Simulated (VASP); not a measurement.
# CaHg4Pd3 (P1) in VASP: single point with PBEsol

Aim: the single point of CaHg4Pd3 with PBEsol.

Program: VASP 6.6.1. These are calculated values, not measurements. Logs are shortened: lines on timing, memory, paths and dates and some standing lists are left out, and cuts for length are marked.

### Step 1. The structure

The typed cell holds 16 atoms: a = 6.735 Å, b = 6.801 Å, c = 6.986 Å, α = 88.54°, β = 89.14°, γ = 90.55°.

The cell was built by a generator and needn't be a form met in nature.

### Step 2. Single point, PBEsol

The input, INCAR:

```
PREC = Accurate ; ENCUT = 520
EDIFF = 1E-6 ; ISMEAR = -1
SIGMA = 0.1 ; LREAL = Auto
LASPH = T ; NELM = 80
ALGO = Fast ; ISIF = 2
LWAVE = F ; LCHARG = T
GGA = PS ; LELF = T
LVHAR = T ; NBANDS = 102
```

The input, KPOINTS:

```
Automatic mesh
0
Gamma
  3 3 3
  0 0 0.5
```

The input, POSCAR:

```
CaHg4Pd3
1.0
    6.7349200000     -0.0329140000      0.0514610000
   -0.0329140000      6.7998690000      0.0879820000
    0.0514610000      0.0879820000      6.9851200000
Ca Pd Hg
2 6 8
Direct
    0.9862900000      0.0186940000      0.9954890000
    0.5159210000      0.5263120000      0.5004240000
    0.2655250000      0.0002830000      0.4962520000
    0.4717010000      0.7430190000      0.0225590000
    0.7871440000      0.0072130000      0.4968230000
    0.5240970000      0.2446110000      0.9616070000
    0.0230900000      0.4836450000      0.7415880000
    0.0130090000      0.4846980000      0.2579710000
    0.2480120000      0.2293610000      0.2521690000
    0.2587050000      0.7446560000      0.7772800000
    0.7490570000      0.7311210000      0.2648720000
    0.7278310000      0.2570550000      0.7370690000
    0.8031530000      0.7769570000      0.7601280000
    0.7615620000      0.2344900000      0.2520770000
    0.2628350000      0.2215220000      0.7431270000
    0.2560330000      0.7641520000      0.2683780000
```

Potentials or basis: VASP PAW PBE potentials, release 64 (Ca_sv, Pd, Hg).

Launch:

```
$ cat potpaw_PBE.64/Ca_sv/POTCAR potpaw_PBE.64/Pd/POTCAR potpaw_PBE.64/Hg/POTCAR > POTCAR
$ mpirun -np 1 vasp_std > vasp.out
```

OUTCAR:

```text
PREC = Accurate
   ENCUT = 520
   EDIFF = 1E-6
   ISMEAR = -1
   LREAL = Auto
   LASPH = T
   NELM = 80
   ISIF = 2
   GGA = PS

 ion  position               nearest neighbor table
   1  0.986  0.019  0.995-  13 2.66  14 2.78  15 2.87   9 2.92  12 2.99  10 3.05  11 3.10  16 3.15

   2  0.516  0.526  0.500-  11 2.62  12 2.84  16 2.88  10 3.01  15 3.12  14 3.14  13 3.18   9 3.25

   3  0.266  0.000  0.496-   9 2.29  16 2.29  15 2.32  10 2.59   5 3.22
   4  0.472  0.743  0.023-  16 2.24  10 2.25  11 2.54  13 2.87   6 3.44
   5  0.787  0.007  0.497-  14 2.28  13 2.39  12 2.45  11 2.52   3 3.22
   6  0.524  0.245  0.962-  12 2.07  15 2.35  14 2.60   9 2.73   4 3.44
   7  0.023  0.484  0.742-  10 2.39  15 2.42  13 2.50  12 2.51   8 3.38
   8  0.013  0.485  0.258-   9 2.36  14 2.39  11 2.46  16 2.50   7 3.38
   9  0.248  0.229  0.252-   3 2.29   8 2.36   6 2.73   1 2.92  16 3.16   2 3.25  14 3.28  15 3.43
                            14 3.46  15 3.56  16 3.64
  10  0.259  0.745  0.777-   4 2.25   7 2.39   3 2.59   2 3.01   1 3.05  13 3.08  15 3.25  16 3.44
                            16 3.55  15 3.57  13 3.67
  11  0.749  0.731  0.265-   8 2.46   5 2.52   4 2.54   2 2.62   1 3.10  16 3.33  14 3.38  16 3.42
                            14 3.42  13 3.51  13 3.54
  12  0.728  0.257  0.737-   6 2.07   5 2.45   7 2.51   2 2.84   1 2.99  15 3.14  13 3.31  14 3.40
                            13 3.58  14 3.61  15 3.61
  13  0.803  0.777  0.760-   5 2.39   7 2.50   1 2.66   4 2.87  10 3.08   2 3.18  12 3.31  11 3.51
                            11 3.54  12 3.58  10 3.67
  14  0.762  0.234  0.252-   5 2.28   8 2.39   6 2.60   1 2.78   2 3.14   9 3.28  11 3.38  12 3.40
                            11 3.42   9 3.46  12 3.61
  15  0.263  0.222  0.743-   3 2.32   6 2.35   7 2.42   1 2.87   2 3.12  12 3.14  10 3.25   9 3.43
                             9 3.56  10 3.57  12 3.61
  16  0.256  0.764  0.268-   4 2.24   3 2.29   8 2.50   2 2.88   1 3.15   9 3.16  11 3.33  11 3.42
                            10 3.44  10 3.55   9 3.64

  LATTYP: Found a triclinic cell.
 ALAT       =     9.5251251302
 B/A-ratio  =     0.7070980101
 C/A-ratio  =     1.0364977750
 COS(alpha) =     0.0039430710
 COS(beta)  =     0.5074509726
 COS(gamma) =     0.7002245620

  Lattice vectors:

 A1 = (  -6.7020060000,  -6.7669550000,  -0.1394430000)
 A2 = (  -6.7349200000,   0.0329140000,  -0.0514610000)
 A3 = (  -0.0185470000,  -6.8878510000,  -7.0731020000)

Analysis of symmetry for initial positions (statically):
=====================================================================
 Subroutine PRICEL returns:
 Original cell was already a primitive cell.

 Routine SETGRP: Setting up the symmetry group for a
 triclinic supercell.

 Subroutine GETGRP returns: Found  1 space group operations
 (whereof  1 operations were pure point group operations)
 out of a pool of  2 trial point group operations.

The static configuration has the point symmetry C_1 .

Analysis of symmetry for dynamics (positions and initial velocities):
=====================================================================
 Subroutine PRICEL returns:
 Original cell was already a primitive cell.

 Routine SETGRP: Setting up the symmetry group for a
 triclinic supercell.

 Subroutine GETGRP returns: Found  1 space group operations
 (whereof  1 operations were pure point group operations)
 out of a pool of  2 trial point group operations.

The dynamic configuration has the point symmetry C_1 .

 Subroutine INISYM returns: Found  1 space group operations
 (whereof  1 operations are pure point group operations),
 and found     1 'primitive' translations

----------------------------------------------------------------------------------------

                                     Primitive cell

  volume of cell :     319.8166

  direct lattice vectors                    reciprocal lattice vectors
     6.734920000 -0.032914000  0.051461000     0.148491875  0.000733032 -0.001103207
    -0.032914000  6.799869000  0.087982000     0.000733032  0.147089246 -0.001858082
     0.051461000  0.087982000  6.985120000    -0.001103207 -0.001858082  0.143192995

  length of vectors
     6.735197026  6.800517817  6.985863617     0.148497782  0.147102808  0.143209299

  position of ions in fractional coordinates (direct lattice)
[... 47 lines left out ...]
     0.049497292  0.000244344 -0.000367736     0.333333333 -0.000000000  0.000000000
     0.000244344  0.049029749 -0.000619361     0.000000000  0.333333333 -0.000000000
    -0.000367736 -0.000619361  0.047730998    -0.000000000 -0.000000000  0.333333333

  Length of vectors
     0.049499261  0.049034269  0.047736433

  Shift w.r.t. Gamma in fractional coordinates (k-lattice)
     0.000000000  0.000000000  0.500000000

 Subroutine IBZKPT returns following result:
 ===========================================

 Found     14 irreducible k-points:

 Following reciprocal coordinates:
            Coordinates               Weight
 -0.000000  0.000000  0.166667      2.000000
  0.333333 -0.000000  0.166667      2.000000
 -0.333333  0.000000  0.166667      2.000000
  0.000000  0.333333  0.166667      2.000000
  0.333333  0.333333  0.166667      2.000000
 -0.333333  0.333333  0.166667      2.000000
 -0.000000 -0.333333  0.166667      2.000000
  0.333333 -0.333333  0.166667      2.000000
 -0.333333 -0.333333  0.166667      2.000000
 -0.000000  0.000000  0.500000      1.000000
  0.333333 -0.000000  0.500000      2.000000
 -0.000000  0.333333  0.500000      2.000000
  0.333333  0.333333  0.500000      2.000000
 -0.333333  0.333333  0.500000      2.000000
   k-points           NKPTS =     14   k-points in BZ     NKDIM =     14   number of bands    NBANDS=    102
   number of dos      NEDOS =    301   number of ions     NIONS =     16
   total plane-waves  NPLWV = 145800
   dimension x,y,z NGX =    50 NGY =   54 NGZ =   54
   dimension x,y,z NGXF=   100 NGYF=  108 NGZF=  108
   ions per type =               2   6   8
   NGX,Y,Z   is equivalent  to a cutoff of  12.34, 13.20, 12.85 a.u.
   NGXF,Y,Z  is equivalent  to a cutoff of  24.68, 26.40, 25.70 a.u.
 SYSTEM =  unknown system
   PREC   = accura    normal or accurate (medium, high low for compatibility)
   ISTART =      0    job   : 0-new  1-cont  2-samecut
   ICHARG =      2    charge: 1-file 2-atom 10-const
   ISPIN  =      1    spin polarized calculation?
   LNONCOLLINEAR =      F non collinear calculations
   LSORBIT =      F    spin-orbit coupling
   LASPH  =      T    aspherical Exc in radial PAW
   ENCUT  =  520.0 eV  38.22 Ry    6.18 a.u.  12.52 12.64 12.99*2*pi/ulx,y,z
   NELM   =     80;   NELMIN=  2; NELMDL= -5     # of ELM steps
   EDIFF  = 0.1E-05   stopping-criterion for ELM
   LREAL  =      T    real-space projection
   EDIFFG = 0.1E-04   stopping-criterion for IOM
   NSW    =      0    number of steps for IOM
   IBRION =     -1    ionic relax: 0-MD 1-quasi-New 2-CG
   NFREE  =      0    steps in history (QN), initial steepest desc. (CG)
   ISIF   =      2    stress and relaxation
   ISYM   =      2    0-nonsym 1-usesym 2-fastsym
   POTIM  = 0.5000    time-step for ionic-motion
   TEBEG  =    0.0;   TEEND  =   0.0 temperature during run
   PSTRESS=    0.0 pullay stress
   NELECT =     176.0000    total number of electrons
   NUPDOWN=      -1.0000    fix difference up-down
   EMIN   =  10.00;   EMAX   =-10.00  energy-range for DOS
   EFERMI =   0.00;   METHOD = LEGACY
   ISMEAR =    -1;   SIGMA  =   0.10  broadening in eV -4-tet -1-fermi 0-gaus
   EFERMI_NEDOS =   21; number of points for ismear=-14 and -15
   IALGO  =     68    algorithm
   IMIX   =      4    mixing-type and parameters
     AMIX     =   0.40;   BMIX     =  1.00
     AMIX_MAG =   1.60;   BMIX_MAG =  1.00
  volume/ion in A,a.u.               =      19.99       134.89
  Fermi-wavevector in a.u.,A,eV,Ry     =   1.341566  2.535192 24.487760  1.799800
  Thomas-Fermi vector in A             =   2.469789
   LORBIT       =      0    0 simple, 1 ext, 2 COOP (PROOUT), +10 PAW based schemes
   GGA     = PS    functional components
   LHFCALC =     F    Hartree Fock is set to
   AEXX    =    0.0000 exact exchange contribution
   IVDW    =     0    specifies the selected vdW correction
   LEPSILON=     F    determine dielectric tensor
   LRPA    =     F    only Hartree local field effects (RPA)
 non-spin polarized calculation
 RMM-DIIS sequential band-by-band and
  energy-cutoff  :      520.00
  volume of cell :      319.82
 maximum number of plane-waves:      8646
 NGX is ok and might be reduce to    50
   NGX = 25   NGY = 25   NGZ = 25

 number of electron     176.0000009 magnetization

 Free energy of the ion-electron system (eV)
  ---------------------------------------------------
  ext. energy  EPLUGINS =         0.00000000
  ---------------------------------------------------
  free energy    TOTEN  =       -31.07532919 eV

  energy without entropy =      -30.85047920  energy(sigma->0) =      -30.96290419

 E-fermi :   5.2642     XC(G=0): -11.4274

 val. band max:        5.2458428033   @ k =  -0.0000   0.0000   0.5000
 cond. band min:       5.2829873531   @ k =   0.3333  -0.3333   0.1667
 fundamental gap:      0.0371445498
 Fermi energy:         5.2642150102

 k-point     1 :      -0.0000    0.0000    0.1667
  band No.  band energies     occupation
      1     -36.2988      2.00000
      2     -36.1496      2.00000
      3     -17.5359      2.00000
      4     -17.4592      2.00000
      5     -17.4325      2.00000
      6     -17.4023      2.00000
[... 1431 lines left out ...]
     99       7.9659      0.00000
    100       8.0709      0.00000
 [bands above 100 left out]

------------------------ aborting loop because EDIFF is reached ----------------------------------------

  FORCE on cell =-STRESS in cart. coord.  units (eV):
  Direction    XX          YY          ZZ          XY          YZ          ZX
  --------------------------------------------------------------------------------------
  -------------------------------------------------------------------------------------
  Total       59.8886399     60.8597810     81.7175611     -1.4047173      0.9585636     -6.1573493
  in kB      300.0226825    304.8877849    409.3785053     -7.0371784      4.8020929    -30.8463253
  external PRESSURE =     338.0963242 kB  Pullay stress =       0.0000000 kB

 VOLUME and BASIS-vectors are now :
 -----------------------------------------------------------------------------
  energy-cutoff  :      520.00
  volume of cell :      319.82
      direct lattice vectors                 reciprocal lattice vectors
     6.734920000 -0.032914000  0.051461000     0.148491875  0.000733032 -0.001103207
    -0.032914000  6.799869000  0.087982000     0.000733032  0.147089246 -0.001858082
     0.051461000  0.087982000  6.985120000    -0.001103207 -0.001858082  0.143192995

 POSITION                                       TOTAL-FORCE (eV/Angst)
 -----------------------------------------------------------------------------------
      6.69320      0.18224      7.00601         0.506778      0.194853      0.593570
      3.48312      3.60590      3.56838        -0.953460     -0.625558      0.792579
      1.81382      0.03685      3.48007         0.493772     -2.284604      3.509393
      3.15357      5.03889      0.24722         7.305476     -0.457947     -1.162369
      5.32668      0.06685      3.51151         0.997373     -2.077262      0.845216
      3.57119      1.73068      6.76543        -6.744056      0.002748     12.395174
[... 8 lines left out ...]
      1.80112      1.56305      5.22385        -0.915170      0.998730      0.714054
      1.71302      5.21132      1.95506        -3.685967     -1.841426      1.161112
 -----------------------------------------------------------------------------------
    total drift:                                0.006494      0.004330      0.000417

  FREE ENERGIE OF THE ION-ELECTRON SYSTEM (eV)
  ---------------------------------------------------
  free  energy   TOTEN  =       -31.0753291886 eV

  energy  without entropy=      -30.8504791966  energy(sigma->0) =      -30.96290419
```

Run time: 13 min. Hardware: 1 thread of Intel Xeon 6975P-C (Granite Rapids), shared host; peak memory 0.54 GiB.

Results:

```
Free energy            : -31.0753 eV
Pressure               : 33.8 GPa
Largest force          : 14.111 eV/Å
Band gap on the k mesh : none (metal or under the smearing width)
```

Forces in eV/Å, atoms in the order of the input:
```
Ca   0.507  0.195  0.594
Ca  -0.953 -0.626  0.793
Pd   0.494 -2.285  3.509
Pd   7.305 -0.458 -1.162
Pd   0.997 -2.077  0.845
Pd  -6.744  0.003 12.395
Pd  -1.590 -0.808 -0.549
Pd   0.285  2.179  0.102
Hg   2.411  1.295 -3.591
Hg  -1.749  1.518 -3.541
Hg   0.299  1.147 -1.143
Hg   7.906  0.821 -8.870
Hg  -1.702 -1.798  1.703
Hg  -2.865  1.735 -2.959
Hg  -0.915  0.999  0.714
Hg  -3.686 -1.841  1.161
```

Levels at points of the mesh, in eV from the Fermi level:
```csv
k point,band 85,band 86,band 87,band 88,band 89,band 90,band 91,band 92
"(0.00, 0.00, 0.50)",-0.72,-0.62,-0.42,-0.39,-0.02,0.11,0.59,0.63
```

Caveat: the pressure on the cell as given is tens of GPa; the PAW data sets were made with another functional, which shifts forces and pressure a little. Spin-orbit coupling is left out, which matters for the levels of Hg.
